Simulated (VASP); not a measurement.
A convergence study with VASP on PtSe2 (atoms displaced from the space group 164 structure): a few settings are varied, all else stays as given below, so the limit is that of these other settings. The cell's lengths are 1 % over those of the tabulated start and one atom is moved, so it is off equilibrium.

```
CELL_PARAMETERS angstrom
      1.88365    -3.26258     0.00000
      1.88365     3.26258     0.00000
      0.00000     0.00000     5.13080
ATOMIC_POSITIONS crystal
  Pt 0.00000 0.00000 0.00000
  Se 0.33333 0.66667 0.25500
  Se 0.68275 0.34942 0.74500
```

Level of theory: PBE GGA, VASP's PBE PAW potentials (set 64) (plane waves; VASP). The last row used: 550 eV cut-off, 6×6×4 Γ-centred mesh, Gaussian smearing of 0.050 eV, potentials Pt Se.

| setting | pressure (GPa) | largest force (eV/Å) | electronic steps |
|---|---|---|---|
| ALGO = Normal, EDIFF = 1E-2 | 1.78 | 0.420 | 9 |
| ALGO = Normal, EDIFF = 1E-3 | 0.85 | 0.423 | 10 |
| ALGO = Normal, EDIFF = 1E-4 | 1.19 | 0.421 | 11 |
| ALGO = Normal, EDIFF = 1E-5 | 1.12 | 0.422 | 12 |
| ALGO = Normal, EDIFF = 1E-6 | 1.13 | 0.422 | 13 |
| ALGO = Normal, EDIFF = 1E-7 | 1.12 | 0.422 | 14 |
| ALGO = Normal, EDIFF = 1E-8 | 1.12 | 0.422 | 17 |
| ALGO = Normal, EDIFF = 1E-9 | 1.12 | 0.422 | 18 |
| ALGO = Fast, EDIFF = 1E-2 | 1.55 | 0.429 | 9 |
| ALGO = Fast, EDIFF = 1E-3 | 0.81 | 0.425 | 10 |
| ALGO = Fast, EDIFF = 1E-4 | 1.25 | 0.419 | 11 |
| ALGO = Fast, EDIFF = 1E-5 | 1.12 | 0.422 | 13 |
| ALGO = Fast, EDIFF = 1E-6 | 1.11 | 0.422 | 14 |
| ALGO = Fast, EDIFF = 1E-7 | 1.12 | 0.422 | 16 |
| ALGO = Fast, EDIFF = 1E-8 | 1.12 | 0.422 | 18 |
| ALGO = Fast, EDIFF = 1E-9 | 1.12 | 0.422 | 23 |
| ALGO = All, EDIFF = 1E-2 | 0.92 | 0.418 | 10 |
| ALGO = All, EDIFF = 1E-3 | 1.17 | 0.420 | 11 |
| ALGO = All, EDIFF = 1E-4 | 1.11 | 0.423 | 12 |
| ALGO = All, EDIFF = 1E-5 | 1.11 | 0.421 | 14 |
| ALGO = All, EDIFF = 1E-6 | 1.12 | 0.422 | 15 |
| ALGO = All, EDIFF = 1E-7 | 1.12 | 0.422 | 17 |
| ALGO = All, EDIFF = 1E-8 | 1.12 | 0.422 | 18 |
| ALGO = All, EDIFF = 1E-9 | 1.12 | 0.422 | 21 |

Left out are rungs that failed or repeat a setting and relaxations that didn't move; long series are thinned to 24 rows.

The compound is PtSe2 in the 1T layered structure. The cell was not relaxed at this level, it is distorted from the ideal structure.
